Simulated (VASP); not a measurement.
A convergence study with VASP on RuAl (CsCl type): one setting is varied, all else stays as given below, so the limit is that of these other settings.

```
CELL_PARAMETERS angstrom
      2.99000     0.00000     0.00000
      0.00000     2.99000     0.00000
      0.00000     0.00000     2.99000
ATOMIC_POSITIONS crystal
  Al 0.50000 0.50000 0.50000
  Ru 0.00000 0.00000 0.00000
```

All values below come from PBE GGA, VASP's PBE PAW potentials (set 64) (plane waves; VASP 6.6.1). The tightest run used: 550 eV cut-off, 18×18×18 Monkhorst-Pack mesh, first-order Methfessel-Paxton smearing of 0.10 eV, potentials Al Ru_pv.

Problem. The settings run are 1×1×1 mesh; 2×2×2 mesh; 3×3×3 mesh; 4×4×4 mesh; 5×5×5 mesh; 6×6×6 mesh; 7×7×7 mesh; 8×8×8 mesh; 9×9×9 mesh; 10×10×10 mesh; 11×11×11 mesh; 12×12×12 mesh; 13×13×13 mesh; 14×14×14 mesh; 15×15×15 mesh; 16×16×16 mesh; 17×17×17 mesh; 18×18×18 mesh. From which on does the energy per atom stay within 0.005 eV/atom of the tightest run?

Solution. From 9×9×9 mesh on: it is off by 0.0012 there and by no more than 0.005 in any finer run, while 8×8×8 mesh is off by 0.0210.
```tsv
setting	E (eV/atom)	pressure (GPa)	irreducible k-points	difference judged (eV/atom)
1×1×1 mesh	-6.0752	10.49	1	1.0516
2×2×2 mesh	-7.2512	0.40	1	0.1244
3×3×3 mesh	-6.9932	4.32	4	0.1336
4×4×4 mesh	-6.9912	5.65	4	0.1356
5×5×5 mesh	-7.0824	3.46	10	0.0444
6×6×6 mesh	-7.1261	3.01	10	0.0007
7×7×7 mesh	-7.1308	2.81	20	0.0040
8×8×8 mesh	-7.1478	2.43	20	0.0210
9×9×9 mesh	-7.1256	2.77	35	0.0012
10×10×10 mesh	-7.1241	2.82	35	0.0027
11×11×11 mesh	-7.1233	2.87	56	0.0035
12×12×12 mesh	-7.1224	2.93	56	0.0044
13×13×13 mesh	-7.1300	2.78	84	0.0032
14×14×14 mesh	-7.1288	2.78	84	0.0020
15×15×15 mesh	-7.1295	2.78	120	0.0027
16×16×16 mesh	-7.1273	2.78	120	0.0005
17×17×17 mesh	-7.1263	2.82	165	0.0005
18×18×18 mesh	-7.1268	2.83	165	0.0000
```

The compound is RuAl in the CsCl type structure. The cell was not relaxed at this level. The electron count is odd and the run is not spin-polarised, which forces a metal.
